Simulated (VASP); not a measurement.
Data:

```xyz
3
Lattice="0.0000 2.7137 2.7137 2.7137 0.0000 2.7137 2.7137 2.7137 0.0000" Properties=species:S:1:pos:R:3 pbc="T T T"
Ca     0.0000     0.0000     0.0000
F      1.3569     1.3569     1.3569
F      4.0706     4.0706     4.0706
```

Level of theory: PBEsol GGA, VASP's PBE PAW potentials (set 64) (plane waves; VASP). Settings: 600 eV cut-off, 6×6×6 Γ-centred mesh, Gaussian smearing of 0.050 eV, potentials Ca_sv F.

Each row applies one change to this cell, which was relaxed at other settings and keeps the small stress of the first row; at a fixed cut-off the stress holds a Pulay part, so it need not integrate to ΔE exactly. Stress is in GPa, positive when the cell is compressed; gaps are those on the k-mesh, and 0.00 means metallic.

```tsv
change	ΔE (meV/atom)	σxx	σyy	σzz	largest shear component, with its sign (GPa)	largest force (eV/Å)	gap (eV)
none	0.0	-0.11	-0.11	-0.11	0.00	0.000	7.20
biaxial strain of -0.5 % in the xz plane	0.7	0.98	0.38	0.98	0.00	0.000	7.25
uniaxial strain of -1.0 % along z	1.0	0.39	0.39	1.59	0.00	0.000	7.22
uniaxial strain of +1.0 % along x	0.4	-1.73	-0.57	-0.57	0.00	0.000	7.12
shear strain γ_xy = +1.0 % with the ions relaxed	0.1	-0.11	-0.11	-0.10	-0.33	0.000	7.20
biaxial strain of -3.0 % in the xz plane	18.9	7.28	3.44	7.28	0.00	0.000	7.47
shear strain γ_xz = -1.0 %	0.2	-0.10	-0.10	-0.10	0.42	0.027	7.20
```

Failed runs are left out, and for metals the shear rows, which the mesh's noise covers.

The compound is CaF2 in the fluorite structure.
